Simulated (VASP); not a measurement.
Given:

```xyz
5
Lattice="3.4494 1.9915 2.6805 -3.4494 1.9915 2.6805 0.0000 -3.9830 2.6805" Properties=species:S:1:pos:R:3 pbc="T T T"
Ag    -1.4200    -2.4595     4.0207
Ag     2.8400     0.0000     4.0207
Ag    -1.4200     2.4595     4.0207
S      0.0000     0.0000     0.0000
I      0.0000     0.0000     4.0207
```

Calculation: LDA (Ceperley-Alder, Perdew-Zunger), VASP's LDA PAW potentials (set 64) (plane waves; VASP). Numerical set-up: 400 eV cut-off, 5×5×5 Γ-centred mesh, Gaussian smearing of 0.010 eV, potentials Ag S I.

The dielectric response may not be converged in the k-mesh; for small gaps it tends to come out too large.

The job: Ag₃SI (space group R32), 5 atoms, LDA, DFPT for ε and Born charges (response to electric fields only, no phonon modes), 400 eV, 5×5×5 Γ-centred mesh. Roughly how much core time does it take on a busy server core?

About 5 core-minutes (one run on a shared machine, a rough figure). It had 19 irreducible k-points, 27 bands, up to 2025 plane waves and 132 electronic steps.

The structure comes from a computed database's Ag3SI entry (R32); how it stands against other phases isn't given here. It was relaxed first, which changed the volume by -12 %.
